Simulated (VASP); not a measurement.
Level of theory: PBE GGA, VASP's PBE PAW potentials (set 64) (plane waves; VASP 6.6.1).

VASP input:

POSCAR:
```
SiC
1
    0.0000000000     2.2006483030     2.1896998039
    2.1896998039     0.0000000000     2.1896998039
    2.1896998039     2.2006483030     0.0000000000
Si C
1 1
Direct
  0.0000000000   0.0000000000   0.0000000000
  0.2500000000   0.2500000000   0.2500000000
```

**INCAR**
```
GGA = PE
LWAVE = .FALSE.
PREC = Accurate
EDIFF = 1E-7   # SCF stop (eV)
SYSTEM = SiC
ISIF = 2   # forces and stress, cell fixed
LREAL = .FALSE.
LCHARG = .FALSE.
ALGO = Normal
LASPH = .TRUE.   # aspherical one-centre terms
ENCUT = 600   # plane-wave cut-off (eV)
NELM = 100   # most electronic steps
ISMEAR = 0   # Gaussian
SIGMA = 0.05
```

KPOINTS:
```
Automatic mesh
0
Gamma
10 10 10
0 0 0
```

POTCAR, in this order: Si C (PBE.64 set). Program: vasp_std.

Output

File OSZICAR:
```
       N       E                     dE             d eps       ncg     rms          rms(c)
DAV:   1     0.618952650580E+01    0.61895E+01   -0.45619E+03  1712   0.959E+02
DAV:   2    -0.164670276610E+02   -0.22657E+02   -0.21395E+02  2392   0.113E+02
DAV:   3    -0.168604615368E+02   -0.39343E+00   -0.39343E+00  1856   0.184E+01
DAV:   4    -0.168616902131E+02   -0.12287E-02   -0.12287E-02  2696   0.115E+00
DAV:   5    -0.168616907624E+02   -0.54934E-06   -0.54934E-06  1896   0.177E-02    0.860E+00
DAV:   6    -0.151168027374E+02    0.17449E+01   -0.75672E+00  1784   0.155E+01    0.376E+00
DAV:   7    -0.150688024465E+02    0.48000E-01   -0.31678E-01  2528   0.404E+00    0.173E+00
DAV:   8    -0.150611693862E+02    0.76331E-02   -0.18502E-02  1704   0.126E+00    0.164E-01
DAV:   9    -0.150614610676E+02   -0.29168E-03   -0.83336E-04  2624   0.247E-01    0.103E-01
DAV:  10    -0.150615740398E+02   -0.11297E-03   -0.21810E-04  2304   0.116E-01    0.222E-02
DAV:  11    -0.150615748590E+02   -0.81921E-06   -0.46011E-05  2104   0.414E-02    0.569E-03
DAV:  12    -0.150615749950E+02   -0.13594E-06   -0.18121E-06  2000   0.104E-02    0.139E-03
DAV:  13    -0.150615750900E+02   -0.95077E-07   -0.15891E-07  1728   0.343E-03
   1 F= -.15061575E+02 E0= -.15061575E+02  d E =-.328066E-16
```

### OUTCAR
```
------------------------ aborting loop because EDIFF is reached ----------------------------------------
  FORCE on cell =-STRESS in cart. coord.  units (eV):
  Direction    XX          YY          ZZ          XY          YZ          ZX
  --------------------------------------------------------------------------------------
  Total       -0.0994923     -0.2696979     -0.0994923      0.0000000      0.0000000      0.0000000
  in kB       -7.5535317    -20.4756846     -7.5535317      0.0000000      0.0000000      0.0000000
  external PRESSURE =     -11.8609160 kB  Pullay stress =       0.0000000 kB
  volume of cell :       21.10
      direct lattice vectors                 reciprocal lattice vectors
     0.000000000  2.200648303  2.189699804    -0.228341802  0.227205774  0.228341802
     2.189699804  0.000000000  2.189699804     0.228341802 -0.227205774  0.228341802
     2.189699804  2.200648303  0.000000000     0.228341802  0.227205774 -0.228341802
  FREE ENERGIE OF THE ION-ELECTRON SYSTEM (eV)
  ---------------------------------------------------
  free  energy   TOTEN  =       -15.0615750900 eV

  energy  without entropy=      -15.0615750900  energy(sigma->0) =      -15.06157509
```
(Selected blocks of OUTCAR.)

OUTCAR:
```
 val. band max:        7.8982833438   @ k =   0.0000   0.0000   0.0000

 cond. band min:       9.2476708413   @ k =   0.5000   0.5000   0.0000


 Fermi energy:         8.1636765102

 k-point     1 :       0.0000    0.0000    0.0000
  band No.  band energies     occupation
      1      -7.3625      2.00000
      2       7.8643      2.00000
      3       7.8983      2.00000
      4       7.8983      2.00000
      5      13.8899      0.00000
      6      15.0551      0.00000
      7      15.0551      0.00000
      8      15.0686      0.00000

 k-point     2 :       0.1000    0.0000    0.0000
  band No.  band energies     occupation
      1      -7.1702      2.00000
      2       6.8807      2.00000
      3       7.7405      2.00000
      4       7.7674      2.00000
      5      14.1794      0.00000
      6      15.2882      0.00000
      7      15.2976      0.00000
      8      15.3227      0.00000

 k-point     3 :       0.2000    0.0000    0.0000
  band No.  band energies     occupation
      1      -6.6020      2.00000
      2       4.7801      2.00000
      3       7.4297      2.00000
      4       7.4671      2.00000
      5      13.9158      0.00000
      6      15.6528      0.00000
      7      15.6735      0.00000
      8      16.4884      0.00000

 k-point     4 :       0.3000    0.0000    0.0000
  band No.  band energies     occupation
      1      -5.6940      2.00000
      2       2.4970      2.00000
      3       7.1096      2.00000
      4       7.1582      2.00000
      5      13.5072      0.00000
      6      15.5242      0.00000
      7      15.5797      0.00000
      8      17.4858      0.00000

 k-point     5 :       0.4000    0.0000    0.0000
  band No.  band energies     occupation
      1      -4.5750      2.00000
      2       0.4770      2.00000
      3       6.8877      2.00000
      4       6.9443      2.00000
      5      13.2339      0.00000
      6      15.1627      0.00000
      7      15.2310      0.00000
...
```

The compound is SiC in the zinc blende structure. This cell was strained or had an atom moved on purpose.
